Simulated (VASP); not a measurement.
# SnCl2 (CdI2 type) (P-3m1) in VASP: notebook

Runs on SnCl2 (CdI2 type). Level: PBE. Tasks: single point, relaxation of cell and atoms.

All numbers are computed with VASP 6.6.1; they aren't measurements. Logs are shortened: lines on timing, memory, paths and dates and some standing lists are left out, and cuts for length are marked.

## (1) The cell of the first run

The structure is trigonal, space group P-3m1 (No. 164). The conventional cell has a = 4.300 Å, b = 4.300 Å, c = 6.668 Å, α = 90.00°, β = 90.00°, γ = 120.00°. Sn (site symmetry -3m) has 6 Cl at 2.89 Å within 3.8 Å. Cl (site symmetry 3m) has 3 Sn at 2.89 Å and 3 Cl at 3.87 Å within 3.9 Å.

## (2) Single point, PBE

Input file INCAR:

```
PREC = Accurate
ENCUT = 520
EDIFF = 1E-6
ISMEAR = -1
SIGMA = 0.05
LREAL = False
LASPH = True
NELM = 100
ALGO = Normal
ISIF = 2
LWAVE = False
LCHARG = True
GGA = PE
LELF = True
LVHAR = True
NBANDS = 21
```

Input file KPOINTS:

```
regular mesh
0
Gamma
  12 12 7
```

Input file POSCAR:

```
SnCl2
1.0
    4.3000667228      0.0000000000      0.0000000000
   -2.1500333614      3.7239670199      0.0000000000
    0.0000000000      0.0000000000      6.6676894426
Sn Cl
1 2
Direct
    0.0000000000      0.0000000000      0.0000000000
    0.3333333333      0.6666666667      0.2228163983
    0.6666666667      0.3333333333      0.7771836017
```

Potentials or basis: VASP PAW PBE potentials, release 64 (Sn_d, Cl).

Command:

```console
$ cat potpaw_PBE.64/Sn_d/POTCAR potpaw_PBE.64/Cl/POTCAR > POTCAR
$ mpirun -np 1 vasp_std > vasp.out
```

OUTCAR:

```text
PREC = Accurate
   ENCUT = 520
   EDIFF = 1E-6
   ISMEAR = -1
   LREAL = False
   LASPH = True
   NELM = 100
   ISIF = 2
   GGA = PE

 ion  position               nearest neighbor table
   1  0.000  0.000  0.000-   2 2.89   3 2.89   2 2.89   3 2.89   3 2.89   2 2.89
   2  0.333  0.667  0.223-   1 2.89   1 2.89   1 2.89
   3  0.667  0.333  0.777-   1 2.89   1 2.89   1 2.89

  LATTYP: Found a hexagonal cell.
 ALAT       =     4.3000667228
 C/A-ratio  =     1.5506013912

  Lattice vectors:

 A1 = (   4.3000667228,   0.0000000000,   0.0000000000)
 A2 = (  -2.1500333614,   3.7239670199,   0.0000000000)
 A3 = (   0.0000000000,   0.0000000000,   6.6676894426)

Analysis of symmetry for initial positions (statically):
=====================================================================
 Subroutine PRICEL returns:
 Original cell was already a primitive cell.

 Routine SETGRP: Setting up the symmetry group for a
 hexagonal supercell.

 Subroutine GETGRP returns: Found 12 space group operations
 (whereof 12 operations were pure point group operations)
 out of a pool of 24 trial point group operations.

The static configuration has the point symmetry D_3d.

Analysis of symmetry for dynamics (positions and initial velocities):
=====================================================================
 Subroutine PRICEL returns:
 Original cell was already a primitive cell.

 Routine SETGRP: Setting up the symmetry group for a
 hexagonal supercell.

 Subroutine GETGRP returns: Found 12 space group operations
 (whereof 12 operations were pure point group operations)
 out of a pool of 24 trial point group operations.

The dynamic configuration has the point symmetry D_3d.

 Subroutine INISYM returns: Found 12 space group operations
 (whereof 12 operations are pure point group operations),
 and found     1 'primitive' translations

----------------------------------------------------------------------------------------

                                     Primitive cell

  volume of cell :     106.7718

  direct lattice vectors                    reciprocal lattice vectors
     4.300066723  0.000000000  0.000000000     0.232554531  0.134265421  0.000000000
    -2.150033361  3.723967020  0.000000000     0.000000000  0.268530842  0.000000000
     0.000000000  0.000000000  6.667689443     0.000000000  0.000000000  0.149976991

  length of vectors
     4.300066723  4.300066723  6.667689443     0.268530842  0.268530842  0.149976991

  position of ions in fractional coordinates (direct lattice)
     0.000000000  0.000000000  0.000000000
     0.333333333  0.666666667  0.222816398
     0.666666667  0.333333333  0.777183602

  ion indices of the primitive-cell ions
   primitive index   ion index
                 1           1
                 2           2
                 3           3

----------------------------------------------------------------------------------------

 KPOINTS: regular mesh

Automatic generation of k-mesh.
 Grid dimensions read from file:
 generate k-points for:   12   12    7

 Generating k-lattice:

  Cartesian coordinates                     Fractional coordinates (reciprocal lattice)
     0.019379544  0.011188785  0.000000000     0.083333333  0.000000000  0.000000000
     0.000000000  0.022377570  0.000000000     0.000000000  0.083333333  0.000000000
     0.000000000  0.000000000  0.021425284     0.000000000  0.000000000  0.142857143

  Length of vectors
     0.022377570  0.022377570  0.021425284

  Shift w.r.t. Gamma in fractional coordinates (k-lattice)
     0.000000000  0.000000000  0.000000000

 Subroutine IBZKPT returns following result:
 ===========================================

 Found    112 irreducible k-points:

 Following reciprocal coordinates:
            Coordinates               Weight
  0.000000  0.000000  0.000000      1.000000
  0.083333 -0.000000  0.000000      6.000000
  0.166667 -0.000000  0.000000      6.000000
  0.250000  0.000000  0.000000      6.000000
  0.333333  0.000000  0.000000      6.000000
  0.416667  0.000000  0.000000      6.000000
[... 16 lines left out ...]
  0.166667 -0.000000  0.142857      6.000000
  0.000000  0.166667  0.142857      6.000000
 [... further k-points ...]
   k-points           NKPTS =    112   k-points in BZ     NKDIM =    112   number of bands    NBANDS=     21
   number of dos      NEDOS =    301   number of ions     NIONS =      3
   total plane-waves  NPLWV =  51200
   dimension x,y,z NGX =    32 NGY =   32 NGZ =   50
   dimension x,y,z NGXF=    64 NGYF=   64 NGZF=  100
   ions per type =               1   2
   NGX,Y,Z   is equivalent  to a cutoff of  12.37, 12.37, 12.47 a.u.
   NGXF,Y,Z  is equivalent  to a cutoff of  24.74, 24.74, 24.93 a.u.
 SYSTEM =  unknown system
   PREC   = accura    normal or accurate (medium, high low for compatibility)
   ISTART =      0    job   : 0-new  1-cont  2-samecut
   ICHARG =      2    charge: 1-file 2-atom 10-const
   ISPIN  =      1    spin polarized calculation?
   LNONCOLLINEAR =      F non collinear calculations
   LSORBIT =      F    spin-orbit coupling
   LASPH  =      T    aspherical Exc in radial PAW
   ENCUT  =  520.0 eV  38.22 Ry    6.18 a.u.   8.00  8.00 12.40*2*pi/ulx,y,z
   NELM   =    100;   NELMIN=  2; NELMDL= -5     # of ELM steps
   EDIFF  = 0.1E-05   stopping-criterion for ELM
   LREAL  =      F    real-space projection
   EDIFFG = 0.1E-04   stopping-criterion for IOM
   NSW    =      0    number of steps for IOM
   IBRION =     -1    ionic relax: 0-MD 1-quasi-New 2-CG
   NFREE  =      0    steps in history (QN), initial steepest desc. (CG)
   ISIF   =      2    stress and relaxation
   ISYM   =      2    0-nonsym 1-usesym 2-fastsym
   POTIM  = 0.5000    time-step for ionic-motion
   TEBEG  =    0.0;   TEEND  =   0.0 temperature during run
   PSTRESS=    0.0 pullay stress
   NELECT =      28.0000    total number of electrons
   NUPDOWN=      -1.0000    fix difference up-down
   EMIN   =  10.00;   EMAX   =-10.00  energy-range for DOS
   EFERMI =   0.00;   METHOD = LEGACY
   ISMEAR =    -1;   SIGMA  =   0.05  broadening in eV -4-tet -1-fermi 0-gaus
   EFERMI_NEDOS =   21; number of points for ismear=-14 and -15
   IALGO  =     38    algorithm
   IMIX   =      4    mixing-type and parameters
     AMIX     =   0.40;   BMIX     =  1.00
     AMIX_MAG =   1.60;   BMIX_MAG =  1.00
  volume/ion in A,a.u.               =      35.59       240.18
  Fermi-wavevector in a.u.,A,eV,Ry     =   1.047873  1.980193 14.939716  1.098038
  Thomas-Fermi vector in A             =   2.182771
   LORBIT       =      0    0 simple, 1 ext, 2 COOP (PROOUT), +10 PAW based schemes
   GGA     = PE    functional components
   LHFCALC =     F    Hartree Fock is set to
   AEXX    =    0.0000 exact exchange contribution
   IVDW    =     0    specifies the selected vdW correction
   LEPSILON=     F    determine dielectric tensor
   LRPA    =     F    only Hartree local field effects (RPA)
 non-spin polarized calculation
  energy-cutoff  :      520.00
  volume of cell :      106.77
 maximum number of plane-waves:      2904
   NGX = 15   NGY = 15   NGZ = 25

 number of electron      27.9999996 magnetization

 Free energy of the ion-electron system (eV)
  ---------------------------------------------------
  ext. energy  EPLUGINS =         0.00000000
  ---------------------------------------------------
  free energy    TOTEN  =       -10.45116711 eV

  energy without entropy =      -10.45116711  energy(sigma->0) =      -10.45116711

 E-fermi :   1.5236     XC(G=0):  -7.3561

 val. band max:        0.4725404108   @ k =   0.3333   0.3333   0.4286
 cond. band min:       2.7554955387   @ k =   0.0000   0.0000   0.4286
 fundamental gap:      2.2829551279
 Fermi energy:         1.5235545062

 k-point     1 :       0.0000    0.0000    0.0000
  band No.  band energies     occupation
      1     -20.1614      2.00000
      2     -20.1463      2.00000
      3     -20.1463      2.00000
      4     -20.1340      2.00000
      5     -20.1340      2.00000
      6     -13.8070      2.00000
[... 13 lines left out ...]
     20       9.6108      0.00000
     21       9.9717      0.00000

 k-point     2 :       0.0833   -0.0000    0.0000
  band No.  band energies     occupation
      1     -20.1609      2.00000
      2     -20.1473      2.00000
      3     -20.1464      2.00000
      4     -20.1344      2.00000
      5     -20.1332      2.00000
      6     -13.7886      2.00000
[... 13 lines left out ...]
     20       9.6935      0.00000
     21       9.9402      0.00000

 k-point     3 :       0.1667   -0.0000    0.0000
  band No.  band energies     occupation
      1     -20.1596      2.00000
      2     -20.1500      2.00000
      3     -20.1468      2.00000
      4     -20.1352      2.00000
      5     -20.1308      2.00000
      6     -13.7366      2.00000
[... 13 lines left out ...]
     20       9.6991      0.00000
     21       9.9308      0.00000

 k-point     4 :       0.2500    0.0000    0.0000
  band No.  band energies     occupation
      1     -20.1584      2.00000
      2     -20.1538      2.00000
      3     -20.1473      2.00000
      4     -20.1359      2.00000
      5     -20.1275      2.00000
      6     -13.6598      2.00000
[... 13 lines left out ...]
     20       9.3665      0.00000
     21      10.3082      0.00000

 k-point     5 :       0.3333    0.0000    0.0000
  band No.  band energies     occupation
      1     -20.1596      2.00000
      2     -20.1554      2.00000
      3     -20.1477      2.00000
      4     -20.1362      2.00000
      5     -20.1242      2.00000
      6     -13.5731      2.00000
[... 13 lines left out ...]
     20       9.2459      0.00000
     21      10.8336      0.00000
[... 382 lines left out ...]
     20       9.6887      0.00000
     21       9.9860      0.00000

 k-point    22 :       0.0000    0.0833    0.1429
  band No.  band energies     occupation
      1     -20.1609      2.00000
      2     -20.1473      2.00000
      3     -20.1464      2.00000
      4     -20.1344      2.00000
      5     -20.1332      2.00000
      6     -13.7837      2.00000
[... 13 lines left out ...]
     20       9.6038      0.00000
     21       9.8758      0.00000

 k-point    23 :       0.1667   -0.0000    0.1429
  band No.  band energies     occupation
      1     -20.1596      2.00000
      2     -20.1500      2.00000
      3     -20.1468      2.00000
      4     -20.1352      2.00000
      5     -20.1308      2.00000
      6     -13.7320      2.00000
[... 13 lines left out ...]
     20       9.9890      0.00000
     21       9.9950      0.00000

 k-point    24 :       0.0000    0.1667    0.1429
  band No.  band energies     occupation
      1     -20.1596      2.00000
      2     -20.1500      2.00000
      3     -20.1468      2.00000
      4     -20.1352      2.00000
      5     -20.1308      2.00000
      6     -13.7319      2.00000
[... 13 lines left out ...]
     20       9.5712      0.00000
     21       9.8058      0.00000

 [... further k-points ...]
[... 5 lines left out ...]
  --------------------------------------------------------------------------------------
  -------------------------------------------------------------------------------------
  Total       -0.0437531     -0.0437531     -0.0328206      0.0000000      0.0000000      0.0000000
  in kB       -0.6565426     -0.6565426     -0.4924943      0.0000000      0.0000000      0.0000000
  external PRESSURE =      -0.6018598 kB  Pullay stress =       0.0000000 kB

 VOLUME and BASIS-vectors are now :
 -----------------------------------------------------------------------------
  energy-cutoff  :      520.00
  volume of cell :      106.77
      direct lattice vectors                 reciprocal lattice vectors
     4.300066723  0.000000000  0.000000000     0.232554531  0.134265421  0.000000000
    -2.150033361  3.723967020  0.000000000     0.000000000  0.268530842  0.000000000
     0.000000000  0.000000000  6.667689443     0.000000000  0.000000000  0.149976991

 POSITION                                       TOTAL-FORCE (eV/Angst)
 -----------------------------------------------------------------------------------
      0.00000      0.00000      0.00000        -0.000000      0.000000      0.000000
     -0.00000      2.48264      1.48567         0.000000     -0.000000      0.001755
      2.15003      1.24132      5.18202        -0.000000      0.000000     -0.001755
 -----------------------------------------------------------------------------------
    total drift:                               -0.000000     -0.000000     -0.000000

  FREE ENERGIE OF THE ION-ELECTRON SYSTEM (eV)
  ---------------------------------------------------
  free  energy   TOTEN  =       -10.4511671079 eV

  energy  without entropy=      -10.4511671079  energy(sigma->0) =      -10.45116711
```

It took 86 s on 1 thread of AMD EPYC 9R45 (Zen 5), shared host; peak memory 0.34 GiB.

Results:

```yaml
Free_energy: -10.4512 eV
Pressure: -0.1 GPa
Band_gap_on_the_k_mesh: 2.28 eV (least direct gap 2.92 eV)
```

Caveat: spin-orbit coupling is left out, which moves the levels of the heavy elements; an odd mesh through Γ misses points on the zone boundary, where band edges can lie; this functional lacks dispersion, which binds the layers, so the pressure and a relaxed spacing across them are unreliable.

## (3) Relaxation of cell and atoms, PBE

This run uses another cell than the first one, of 19.42 Å³/atom.

Input file INCAR:

```
ALGO = Normal
EDIFF = 1E-7
EDIFFG = -0.005
ENCUT = 600
GGA = PE
IBRION = 2
ISIF = 3
ISMEAR = -1
LASPH = T
LCHARG = F
LREAL = F
LWAVE = F
NELM = 100
NSW = 100
PREC = Accurate
SIGMA = 0.05
```

Input file KPOINTS:

```
k-points
0
Gamma
  12 12 7
```

Input file POSCAR:

```
SnCl2
1.0
    3.4773576548      0.0000000000      0.0000000000
   -1.7386788274      3.0114800671      0.0000000000
    0.0000000000      0.0000000000      5.5637722477
Sn Cl
1 2
Direct
    0.0000000000      0.0000000000      0.0000000000
    0.3333333333      0.6666666667      0.2500000000
    0.6666666667      0.3333333333      0.7500000000
```

Potentials or basis: VASP PAW PBE potentials, release 64 (Sn_d, Cl).

Command:

```console
$ cat potpaw_PBE.64/Sn_d/POTCAR potpaw_PBE.64/Cl/POTCAR > POTCAR
$ mpirun -np 1 vasp_std > vasp.out
```

OUTCAR:

```text
EDIFF = 1E-7
   EDIFFG = -0.005
   ENCUT = 600
   GGA = PE
   IBRION = 2
   ISIF = 3
   ISMEAR = -1
   LASPH = T
   LREAL = F
   NELM = 100
   NSW = 100
   PREC = Accurate

 ion  position               nearest neighbor table
   1  0.000  0.000  0.000-   2 2.44   3 2.44   2 2.44   3 2.44   3 2.44   2 2.44
   2  0.333  0.667  0.250-   1 2.44   1 2.44   1 2.44
   3  0.667  0.333  0.750-   1 2.44   1 2.44   1 2.44

  LATTYP: Found a hexagonal cell.
 ALAT       =     3.4773576548
 C/A-ratio  =     1.6000000000

  Lattice vectors:

 A1 = (   3.4773576548,   0.0000000000,   0.0000000000)
 A2 = (  -1.7386788274,   3.0114800671,   0.0000000000)
 A3 = (   0.0000000000,   0.0000000000,   5.5637722477)

Analysis of symmetry for initial positions (statically):
[... 793 lines left out ...]
  free  energy   TOTEN  =       -10.2768961742 eV

  energy  without entropy=      -10.2768961741  energy(sigma->0) =      -10.27689617

[... ionic steps 4 to 18 ...]

--------------------------------------- Ionic step       19  -------------------------------------------

 number of electron      28.0000018 magnetization

------------------------ aborting loop because EDIFF is reached ----------------------------------------
[... 69 lines left out ...]
--------------------------------------- Ionic step       21  -------------------------------------------

 number of electron      28.0000009 magnetization

 Free energy of the ion-electron system (eV)
  ---------------------------------------------------
  ext. energy  EPLUGINS =         0.00000000
  ---------------------------------------------------
  free energy    TOTEN  =       -10.43290098 eV

  energy without entropy =      -10.43290098  energy(sigma->0) =      -10.43290098

 E-fermi :   1.6963     XC(G=0):  -7.4635

 val. band max:        0.6438772187   @ k =   0.3333   0.3333   0.4286
 cond. band min:       2.9133821576   @ k =   0.0000   0.0000   0.4286
 fundamental gap:      2.2695049388
 Fermi energy:         1.6963446597

 k-point     1 :       0.0000    0.0000    0.0000
  band No.  band energies     occupation
      1     -19.9985      2.00000
      2     -19.9835      2.00000
      3     -19.9835      2.00000
      4     -19.9717      2.00000
      5     -19.9717      2.00000
      6     -13.6621      2.00000
[... 525 lines left out ...]
  FREE ENERGIE OF THE ION-ELECTRON SYSTEM (eV)
  ---------------------------------------------------
  free  energy   TOTEN  =       -10.4329009759 eV

  energy  without entropy=      -10.4329009758  energy(sigma->0) =      -10.43290098

 reached required accuracy - stopping structural energy minimisation
```

OSZICAR:

```text
N       E                     dE             d eps       ncg     rms          rms(c)
DAV:   1     0.289072117107E+03    0.28907E+03   -0.15284E+04  4078   0.219E+03
DAV:   2     0.275099685083E+02   -0.26156E+03   -0.25473E+03  4468   0.505E+02
DAV:   3    -0.532781120966E+01   -0.32838E+02   -0.32016E+02  4924   0.154E+02
[... 241 lines left out ...]
DAV:   5    -0.104329009807E+02    0.13889E-04   -0.36784E-05  6132   0.538E-02    0.102E-02
DAV:   6    -0.104329007044E+02    0.27629E-06   -0.55052E-06  4152   0.272E-02    0.304E-03
DAV:   7    -0.104329008199E+02   -0.11554E-06   -0.10959E-06  4366   0.849E-03    0.201E-03
DAV:   8    -0.104329009847E+02   -0.16479E-06   -0.20527E-07  3374   0.381E-03    0.434E-04
DAV:   9    -0.104329009759E+02    0.88348E-08   -0.21733E-08  2362   0.155E-03
  21 F= -.10432901E+02 E0= -.10432901E+02  d E =-.254696E-03
```

It took 13 min on 1 thread of AMD EPYC 9R45 (Zen 5), shared host; peak memory 0.26 GiB.

Results:

```yaml
Free_energy: -10.4329 eV
Relaxed_volume: 34.83 Å³/atom
Relaxed_cell: a = 4.295 Å, b = 4.295 Å, c = 6.540 Å, α = 90.00°, β = 90.00°, γ = 120.00°
Space_group_after_relaxing_to_0.1_Å: P-3m1 (No. 164)
Energy_gained_by_relaxing: 1312.7 meV/atom
Ionic_steps: 21
Pressure_after_relaxing: 0.0 GPa
Band_gap_on_the_k_mesh: 2.27 eV (least direct gap 2.89 eV)
```

Forces in eV/Å, atoms in the order of the input:
```
Sn   0.000  0.000  0.000
Cl   0.000  0.000  0.003
Cl   0.000  0.000 -0.003
```

The path:
```csv
step,energy change (eV),largest force (eV/Å),pressure (GPa),volume (Å³)
1,0.0000,4.9412,49.51,58.26
2,-2.5900,1.6213,-6.10,124.86
3,-3.7822,0.5211,0.01,89.05
4,-3.7835,0.4713,0.35,88.35
5,-3.8226,0.4005,0.35,89.26
6,-3.8967,0.2235,0.23,91.87
7,-3.8832,0.0076,-0.49,96.40
8,-3.9137,0.1215,-0.09,94.04
9,-3.9137,0.1269,-0.08,93.93
10,-3.9173,0.0600,0.28,93.64
11,-3.9182,0.0087,0.56,93.43
12,-3.9200,0.0075,0.52,93.82
13,-3.9248,0.0048,0.41,95.01
14,-3.9316,0.0017,0.22,97.39
15,-3.9373,0.0000,-0.03,102.19
16,-3.9376,0.0011,-0.08,103.46
17,-3.9377,0.0022,-0.11,104.06
18,-3.9379,0.0291,0.10,103.95
19,-3.9380,0.0215,0.04,103.97
20,-3.9382,0.0124,0.02,104.22
21,-3.9382,0.0025,0.00,104.48
```

Final structure:
```
CELL_PARAMETERS angstrom
4.29509 0.00000 0.00000
-2.14755 3.71966 0.00000
0.00000 0.00000 6.53998
ATOMIC_POSITIONS crystal
Sn 0.00000 0.00000 0.00000
Cl 0.33333 0.66667 0.22744
Cl 0.66667 0.33333 0.77256
```

Caveat: the volume moved by over 15 % at a fixed basis, so the end points are rough; spin-orbit coupling is left out, which moves the levels of the heavy elements; an odd mesh through Γ misses points on the zone boundary, where band edges can lie; this functional lacks dispersion, which binds the layers, so the pressure and a relaxed spacing across them are unreliable.
